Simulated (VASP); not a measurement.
VASP runs on Si$_{3}$N$_{4}$ (space group P31c) share one base input (LDA (Ceperley-Alder, Perdew-Zunger), plane waves, VASP's LDA PAW potentials (set 64)) and change the settings named in each case.

INCAR:
```
SYSTEM = Si3N4
PREC = Accurate; ENCUT = 400; LREAL = Auto
LASPH = .TRUE.
EDIFF = 1E-6; NELM = 100; ALGO = Normal
ISMEAR = 0; SIGMA = 0.01
ISIF = 2
LWAVE = .FALSE.; LCHARG = .FALSE.
```

File KPOINTS:
```
Automatic mesh
0
Gamma
4 4 5
0 0 0
```

### POSCAR
```
Si3N4
1
    7.9204640000     0.0000000000     0.0000000000
   -3.9602320000     6.8593230000     0.0000000000
    0.0000000000     0.0000000000     5.7407790000
Si N
12 16
Direct
  0.0818400000   0.5695900000   0.1964000000
  0.4304100000   0.5122500000   0.1964000000
  0.4877500000   0.9181600000   0.1964000000
  0.5695900000   0.0818400000   0.6964000000
  0.5122500000   0.4304100000   0.6964000000
  0.9181600000   0.4877500000   0.6964000000
  0.9137700000   0.1671900000   0.9884800000
  0.8328100000   0.7465800000   0.9884800000
  0.2534200000   0.0862300000   0.9884800000
  0.1671900000   0.9137700000   0.4884800000
  0.7465800000   0.8328100000   0.4884800000
  0.0862300000   0.2534200000   0.4884800000
  0.3444500000   0.3900000000   0.4690700000
  0.6100000000   0.9544500000   0.4690700000
  0.0455500000   0.6555500000   0.4690700000
  0.3900000000   0.3444500000   0.9690700000
  0.9544500000   0.6100000000   0.9690700000
  0.6555500000   0.0455500000   0.9690700000
  0.0000000000   0.0000000000   0.9890100000
  0.0000000000   0.0000000000   0.4890100000
  0.9963800000   0.3147300000   0.7348500000
  0.6852700000   0.6816500000   0.7348500000
  0.3183500000   0.0036200000   0.7348500000
  0.3147300000   0.9963800000   0.2348500000
  0.6816500000   0.6852700000   0.2348500000
  0.0036200000   0.3183500000   0.2348500000
  0.6666670000   0.3333330000   0.6407500000
  0.3333330000   0.6666670000   0.1407500000
```

POTCAR, in this order: Si N (LDA.64 set). Program: vasp_std.

```tsv
change	E(σ→0) (eV/atom)	pressure (GPa)	largest force (eV/Å)	−TS (eV)
base run	-8.9918	-20.48	0.511	0.0000
EDIFF = 1E-09, ENCUT = 560, KPOINTS 6×6×7 Γ-centred mesh	-8.9920	?	0.511	0.0000
ENCUT = 320, SIGMA = 0.5, KPOINTS 2×2×2 Γ-centred mesh	-8.9735	-34.40	0.501	0.0000
ENCUT = 240, ISMEAR = 1, SIGMA = 0.136, KPOINTS 6×6×6 Γ-centred mesh	-8.9710	-70.94	0.417	0.0016
```

Q: Some entries are withheld; supply them.

A: 
- EDIFF = 1E-09, ENCUT = 560, KPOINTS 6×6×7 Γ-centred mesh, pressure (GPa): -16.67

Energies of different potentials or functionals have different zeros.  At 400 eV the pressure can carry a Pulay error.

Left out are runs that ran out of time, are held back, or changed the cell or the kind of run, fixed moments of cells without a moment, rows past the twelfth, gaps on odd meshes, pressures of charged cells and columns that move by less than the noise.

The structure comes from a computed database's Si3N4 entry. The cell was not relaxed at this level, forces remain on its atoms, its lattice was scaled by up to 2.5 %.
